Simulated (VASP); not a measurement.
```
SrS
1.0
    0.00000     2.98864     2.98864
    2.98864     0.00000     2.98864
    2.98864     2.98864     0.00000
Sr S
1 1
Cartesian
  0.00000   0.00000   0.00000
  2.98864   2.98864   2.98864
```

Level of theory: PBEsol GGA, VASP's PBE PAW potentials (set 64) (plane waves; VASP). Numerical set-up: 400 eV cut-off, Gaussian smearing of 0.050 eV, potentials Sr_sv S.

Task: Predict the band gap (along the path) with the smallest direct gap where there is one.

Result: 
```yaml
band gap (along the path): 2.28 eV
smallest direct gap (along the path): 2.76 eV
```

Total energies compare only between runs with the same potentials, cut-off and functional.

The structure was generated: SrS was put into the rock salt type (Fm-3m), which need not be its known phase. It was relaxed first, which changed the volume by -22 %.
